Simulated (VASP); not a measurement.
MgCd2S3:

```
Mg Cd S
1.0
     4.22553    0.00000    0.00000
    -2.11276    3.65941    0.00000
     0.00000    0.00000   10.05188
Mg Cd S
1 2 3
Direct
  0.00000 0.00000 0.50000
  0.66667 0.33333 0.74922
  0.66667 0.33333 0.25078
  0.00000 0.00000 0.00000
  0.33333 0.66667 0.50000
  0.33333 0.66667 0.00000
```

The cell was built by a generator and needn't be a form met in nature.

| Property | Result |
| --- | --- |
| Program | VASP 6.6.1 |
| Task | relaxation of cell and atoms |
| Functional | PBE |
| Potentials or basis | VASP PAW PBE potentials, release 64 (Mg, Cd, S) |
| Cutoff | 520 eV |
| k mesh | 4 × 4 × 2 |
| Occupations | gaussian, width 0.15 eV |
| Spin | no spin polarisation |

At the start: pressure -1.1 GPa; volume 25.91 Å³/atom.

Task: How do energy, volume and symmetry change on relaxing?

Result: Over 13 steps the energy falls by 55.4 meV/atom and the volume is 23.25 Å³/atom (-10.3 %); space group P-6m2 (No. 187, to 0.05 Å).

Step by step:
```tsv
step	energy change (eV)	largest force (eV/Å)	pressure (GPa)	volume (Å³)
1	0.0000	0.3770	-1.07	155.43
2	-0.0279	0.3718	-0.08	151.59
3	-0.0359	0.3775	0.44	149.06
4	-0.0653	0.3724	0.28	148.31
5	-0.1531	0.3176	0.00	146.02
6	-0.2959	0.1469	0.35	141.20
7	-0.1316	0.8254	2.69	130.55
8	-0.3228	0.0341	0.38	139.03
9	-0.3248	0.1652	0.50	137.29
10	-0.3278	0.0202	0.53	138.13
11	-0.3277	0.0843	0.51	137.90
12	-0.3146	0.0008	-1.26	142.68
13	-0.3327	0.0523	-0.25	139.48
```

Final structure:
```
Mg Cd S
1.0
     4.30732    0.00000    0.00000
    -2.15366    3.73025    0.00000
     0.00000    0.00000    8.68067
Mg Cd S
1 2 3
Direct
  0.00000 0.00000 0.50000
  0.66667 0.33333 0.78852
  0.66667 0.33333 0.21148
  0.00000 0.00000 0.00000
  0.33333 0.66667 0.50000
  0.33333 0.66667 0.00000
```

Caveat: the k mesh is coarse (spacing up to 0.43 Å⁻¹), so the values aren't converged; the relaxation stopped at a loose force limit of 0.08 eV/Å, so its end isn't a converged minimum.

Cost: the PBE cell relaxation behind this (6 atoms in its input) needed 2 min of wall time on one MPI rank of Intel Xeon Platinum 8488C (Sapphire Rapids). Command: `mpirun -np 1 vasp_std > vasp.out`. The host was shared with other jobs, which can slow a run.
